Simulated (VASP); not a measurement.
# LuHg (Pm-3m) in VASP: single point with PBEsol

Aim: the single point of LuHg with PBEsol.

Program: VASP 6.6.1. These are calculated values, not measurements. Logs are shortened: lines on timing, memory, paths and dates and some standing lists are left out, and cuts for length are marked.

### 1 The cell of the first run

It takes space group Pm-3m (No. 221, cubic). The conventional cell has a = 3.602 Å, b = 3.602 Å, c = 3.602 Å, α = 90.00°, β = 90.00°, γ = 90.00°. Lu (site symmetry m-3m) has 8 Hg at 3.12 Å and 6 Lu at 3.60 Å within 4.1 Å. Within 4.1 Å of Hg (site symmetry m-3m) lie 8 Lu at 3.12 Å and 6 Hg at 3.60 Å.

### 2 Single point, PBEsol

Contents of INCAR:

```
PREC = Accurate ; ENCUT = 600
EDIFF = 1E-6 ; ISMEAR = 0
SIGMA = 0.1 ; LREAL = False
LASPH = True ; NELM = 120
ALGO = Normal ; ISIF = 2
LWAVE = False ; LCHARG = False
GGA = PS ; NBANDS = 26
GGA_COMPAT = False
```

Contents of KPOINTS:

```
Automatic mesh
0
Gamma
  6 6 6
```

Contents of POSCAR:

```
LuHg
1.0
    3.6021445527      0.0000000000      0.0000000000
    0.0000000000      3.6021445527      0.0000000000
    0.0000000000      0.0000000000      3.6021445527
Lu Hg
1 1
Direct
    0.0000000000      0.0000000000      0.0000000000
    0.5000000000      0.5000000000      0.5000000000
```

Potentials or basis: VASP PAW PBE potentials, release 64 (Lu, Hg).

Command:

```
> cat potpaw_PBE.64/Lu/POTCAR potpaw_PBE.64/Hg/POTCAR > POTCAR
> mpirun -np 1 vasp_std > vasp.out
```

OUTCAR:

```text
PREC = Accurate
   ENCUT = 600
   EDIFF = 1E-6
   ISMEAR = 0
   LREAL = False
   LASPH = True
   NELM = 120
   ISIF = 2
   GGA = PS

 ion  position               nearest neighbor table
   1  0.000  0.000  0.000-   2 3.12   2 3.12   2 3.12   2 3.12   2 3.12   2 3.12   2 3.12   2 3.12

   2  0.500  0.500  0.500-   1 3.12   1 3.12   1 3.12   1 3.12   1 3.12   1 3.12   1 3.12   1 3.12

  LATTYP: Found a simple cubic cell.
 ALAT       =     3.6021445527

  Lattice vectors:

 A1 = (   3.6021445527,   0.0000000000,   0.0000000000)
 A2 = (   0.0000000000,   3.6021445527,   0.0000000000)
 A3 = (   0.0000000000,   0.0000000000,   3.6021445527)

Analysis of symmetry for initial positions (statically):
=====================================================================
 Subroutine PRICEL returns:
 Original cell was already a primitive cell.

 Routine SETGRP: Setting up the symmetry group for a
 simple cubic supercell.

 Subroutine GETGRP returns: Found 48 space group operations
 (whereof 48 operations were pure point group operations)
 out of a pool of 48 trial point group operations.

The static configuration has the point symmetry O_h .

Analysis of symmetry for dynamics (positions and initial velocities):
=====================================================================
 Subroutine PRICEL returns:
 Original cell was already a primitive cell.

 Routine SETGRP: Setting up the symmetry group for a
 simple cubic supercell.

 Subroutine GETGRP returns: Found 48 space group operations
 (whereof 48 operations were pure point group operations)
 out of a pool of 48 trial point group operations.

The dynamic configuration has the point symmetry O_h .

 Subroutine INISYM returns: Found 48 space group operations
 (whereof 48 operations are pure point group operations),
 and found     1 'primitive' translations

----------------------------------------------------------------------------------------

                                     Primitive cell

  volume of cell :      46.7394

  direct lattice vectors                    reciprocal lattice vectors
     3.602144553  0.000000000  0.000000000     0.277612402  0.000000000  0.000000000
     0.000000000  3.602144553  0.000000000     0.000000000  0.277612402  0.000000000
     0.000000000  0.000000000  3.602144553     0.000000000  0.000000000  0.277612402

  length of vectors
     3.602144553  3.602144553  3.602144553     0.277612402  0.277612402  0.277612402

  position of ions in fractional coordinates (direct lattice)
     0.000000000  0.000000000  0.000000000
     0.500000000  0.500000000  0.500000000

  ion indices of the primitive-cell ions
   primitive index   ion index
                 1           1
                 2           2

----------------------------------------------------------------------------------------

 KPOINTS: Automatic mesh

Automatic generation of k-mesh.
 Grid dimensions read from file:
 generate k-points for:    6    6    6

 Generating k-lattice:

  Cartesian coordinates                     Fractional coordinates (reciprocal lattice)
     0.046268734  0.000000000  0.000000000     0.166666667  0.000000000  0.000000000
     0.000000000  0.046268734  0.000000000     0.000000000  0.166666667  0.000000000
     0.000000000  0.000000000  0.046268734     0.000000000  0.000000000  0.166666667

  Length of vectors
     0.046268734  0.046268734  0.046268734

  Shift w.r.t. Gamma in fractional coordinates (k-lattice)
     0.000000000  0.000000000  0.000000000

 Subroutine IBZKPT returns following result:
 ===========================================

 Found     20 irreducible k-points:

 Following reciprocal coordinates:
            Coordinates               Weight
  0.000000  0.000000  0.000000      1.000000
  0.166667  0.000000  0.000000      6.000000
  0.333333  0.000000  0.000000      6.000000
  0.500000  0.000000  0.000000      3.000000
  0.166667  0.166667  0.000000     12.000000
  0.333333  0.166667  0.000000     24.000000
[... 12 lines left out ...]
  0.500000  0.500000  0.333333      6.000000
  0.500000  0.500000  0.500000      1.000000
   k-points           NKPTS =     20   k-points in BZ     NKDIM =     20   number of bands    NBANDS=     26
   number of dos      NEDOS =    301   number of ions     NIONS =      2
   total plane-waves  NPLWV =  27000
   dimension x,y,z NGX =    30 NGY =   30 NGZ =   30
   dimension x,y,z NGXF=    60 NGYF=   60 NGZF=   60
   ions per type =               1   1
   NGX,Y,Z   is equivalent  to a cutoff of  13.85, 13.85, 13.85 a.u.
   NGXF,Y,Z  is equivalent  to a cutoff of  27.69, 27.69, 27.69 a.u.
 SYSTEM =  unknown system
   PREC   = accura    normal or accurate (medium, high low for compatibility)
   ISTART =      0    job   : 0-new  1-cont  2-samecut
   ICHARG =      2    charge: 1-file 2-atom 10-const
   ISPIN  =      1    spin polarized calculation?
   LNONCOLLINEAR =      F non collinear calculations
   LSORBIT =      F    spin-orbit coupling
   LASPH  =      T    aspherical Exc in radial PAW
   ENCUT  =  600.0 eV  44.10 Ry    6.64 a.u.   7.19  7.19  7.19*2*pi/ulx,y,z
   NELM   =    120;   NELMIN=  2; NELMDL= -5     # of ELM steps
   EDIFF  = 0.1E-05   stopping-criterion for ELM
   LREAL  =      F    real-space projection
   EDIFFG = 0.1E-04   stopping-criterion for IOM
   NSW    =      0    number of steps for IOM
   IBRION =     -1    ionic relax: 0-MD 1-quasi-New 2-CG
   NFREE  =      0    steps in history (QN), initial steepest desc. (CG)
   ISIF   =      2    stress and relaxation
   ISYM   =      2    0-nonsym 1-usesym 2-fastsym
   POTIM  = 0.5000    time-step for ionic-motion
   TEBEG  =    0.0;   TEEND  =   0.0 temperature during run
   PSTRESS=    0.0 pullay stress
   NELECT =      37.0000    total number of electrons
   NUPDOWN=      -1.0000    fix difference up-down
   EMIN   =  10.00;   EMAX   =-10.00  energy-range for DOS
   EFERMI =   0.00;   METHOD = LEGACY
   ISMEAR =     0;   SIGMA  =   0.10  broadening in eV -4-tet -1-fermi 0-gaus
   EFERMI_NEDOS =   21; number of points for ismear=-14 and -15
   IALGO  =     38    algorithm
   IMIX   =      4    mixing-type and parameters
     AMIX     =   0.40;   BMIX     =  1.00
     AMIX_MAG =   1.60;   BMIX_MAG =  1.00
  volume/ion in A,a.u.               =      23.37       157.71
  Fermi-wavevector in a.u.,A,eV,Ry     =   1.514424  2.861847 31.204708  2.293481
  Thomas-Fermi vector in A             =   2.624084
   LORBIT       =      0    0 simple, 1 ext, 2 COOP (PROOUT), +10 PAW based schemes
   GGA     = PS    functional components
   LHFCALC =     F    Hartree Fock is set to
   AEXX    =    0.0000 exact exchange contribution
   IVDW    =     0    specifies the selected vdW correction
   LEPSILON=     F    determine dielectric tensor
   LRPA    =     F    only Hartree local field effects (RPA)
 non-spin polarized calculation
 Gauss-broadening in eV      SIGMA  =   0.10
  energy-cutoff  :      600.00
  volume of cell :       46.74
 maximum number of plane-waves:      1596
 NGX is ok and might be reduce to    30
   NGX = 15   NGY = 15   NGZ = 15

 number of electron      37.0000017 magnetization

 Free energy of the ion-electron system (eV)
  ---------------------------------------------------
  ext. energy  EPLUGINS =         0.00000000
  ---------------------------------------------------
  free energy    TOTEN  =        -6.60281338 eV

  energy without entropy =       -6.59517175  energy(sigma->0) =       -6.59899257

 E-fermi :   3.6290     XC(G=0): -11.5473

 val. band max:        3.4815289669   @ k =   0.1667   0.0000   0.0000
 cond. band min:       3.6490756235   @ k =   0.5000   0.0000   0.0000
 fundamental gap:      0.1675466566
 Fermi energy:         3.6289950548

 k-point     1 :       0.0000    0.0000    0.0000
  band No.  band energies     occupation
      1     -53.3206      2.00000
      2     -23.9030      2.00000
      3     -23.9030      2.00000
      4     -23.9030      2.00000
      5      -5.3458      2.00000
      6      -4.5177      2.00000
[... 18 lines left out ...]
     25       8.0456      0.00000
     26      10.7173      0.00000

 k-point     2 :       0.1667    0.0000    0.0000
  band No.  band energies     occupation
      1     -53.3192      2.00000
      2     -23.9513      2.00000
      3     -23.8998      2.00000
      4     -23.8998      2.00000
      5      -4.9356      2.00000
      6      -4.4789      2.00000
[... 18 lines left out ...]
     25      10.1170      0.00000
     26      12.5544      0.00000

 k-point     3 :       0.3333    0.0000    0.0000
  band No.  band energies     occupation
      1     -53.3163      2.00000
      2     -24.0463      2.00000
      3     -23.8933      2.00000
      4     -23.8933      2.00000
      5      -4.3998      2.00000
      6      -4.3131      2.00000
[... 18 lines left out ...]
     25      12.5132      0.00000
     26      13.4712      0.00000

 k-point     4 :       0.5000    0.0000    0.0000
  band No.  band energies     occupation
      1     -53.3149      2.00000
      2     -24.0930      2.00000
      3     -23.8900      2.00000
      4     -23.8900      2.00000
      5      -4.3593      2.00000
      6      -4.1581      2.00000
[... 18 lines left out ...]
     25      13.3939      0.00000
     26      14.5892      0.00000
[... 380 lines left out ...]
      1     -53.3068      2.00000
      2     -24.0560      2.00000
      3     -24.0084      2.00000
      4     -24.0077      2.00000
      5      -4.3743      2.00000
      6      -4.2134      2.00000
[... 18 lines left out ...]
     25      11.3667      0.00000
     26      12.0852      0.00000

 k-point    19 :       0.5000    0.5000    0.3333
  band No.  band energies     occupation
      1     -53.3055      2.00000
      2     -24.0512      2.00000
      3     -24.0512      2.00000
      4     -24.0040      2.00000
      5      -4.3539      2.00000
      6      -4.2320      2.00000
[... 18 lines left out ...]
     25       9.4684      0.00000
     26      12.6648      0.00000

 k-point    20 :       0.5000    0.5000    0.5000
  band No.  band energies     occupation
      1     -53.3041      2.00000
      2     -24.0474      2.00000
      3     -24.0474      2.00000
      4     -24.0474      2.00000
      5      -4.2629      2.00000
      6      -4.2629      2.00000
[... 18 lines left out ...]
     25       9.2274      0.00000
     26       9.5677      0.00000

------------------------ aborting loop because EDIFF is reached ----------------------------------------

  FORCE on cell =-STRESS in cart. coord.  units (eV):
  Direction    XX          YY          ZZ          XY          YZ          ZX
  --------------------------------------------------------------------------------------
  -------------------------------------------------------------------------------------
  Total       -0.2087436     -0.2087436     -0.2087436     -0.0000000     -0.0000000      0.0000000
  in kB       -7.1555046     -7.1555046     -7.1555046     -0.0000000     -0.0000000      0.0000000
  external PRESSURE =      -7.1555046 kB  Pullay stress =       0.0000000 kB

 VOLUME and BASIS-vectors are now :
 -----------------------------------------------------------------------------
  energy-cutoff  :      600.00
  volume of cell :       46.74
      direct lattice vectors                 reciprocal lattice vectors
     3.602144553  0.000000000  0.000000000     0.277612402  0.000000000  0.000000000
     0.000000000  3.602144553  0.000000000     0.000000000  0.277612402  0.000000000
     0.000000000  0.000000000  3.602144553     0.000000000  0.000000000  0.277612402

 POSITION                                       TOTAL-FORCE (eV/Angst)
 -----------------------------------------------------------------------------------
      0.00000      0.00000      0.00000         0.000000      0.000000      0.000000
      1.80107      1.80107      1.80107         0.000000      0.000000      0.000000
 -----------------------------------------------------------------------------------
    total drift:                                0.000000     -0.000000     -0.000000

  FREE ENERGIE OF THE ION-ELECTRON SYSTEM (eV)
  ---------------------------------------------------
  free  energy   TOTEN  =        -6.6028133833 eV

  energy  without entropy=       -6.5951717534  energy(sigma->0) =       -6.59899257
```

It used 33 s of CPU time on 1 thread of Intel(R) Xeon(R) Processor (Emerald Rapids) (shared host).

What came out:

| Quantity | Value |
| --- | --- |
| Free energy | -6.6028 eV |
| Pressure | -0.7 GPa |
| Band gap on the k mesh | zero (an odd number of electrons rules out a gap without spin polarisation) |

Levels at points of the mesh, in eV from the Fermi level:
```tsv
k point	band 16	band 17	band 18	band 19	band 20	band 21
(0.00, 0.00, 0.00)	-5.61	-5.60	0.34	0.34	4.35	4.35
(0.50, 0.00, 0.00)	-5.55	-5.22	-4.66	0.02	1.14	1.14
(0.50, 0.50, 0.00)	-5.58	-4.74	-1.03	-1.03	0.21	3.26
(0.50, 0.50, 0.50)	-5.59	-2.21	-2.21	-2.21	-1.74	5.16
```

Caveat: the PAW data sets were made with another functional, which shifts forces and pressure a little; spin-orbit coupling is left out, which moves the levels of the heavy elements.

The gap in the log of VASP goes by the Fermi energy; the results here count the filled bands.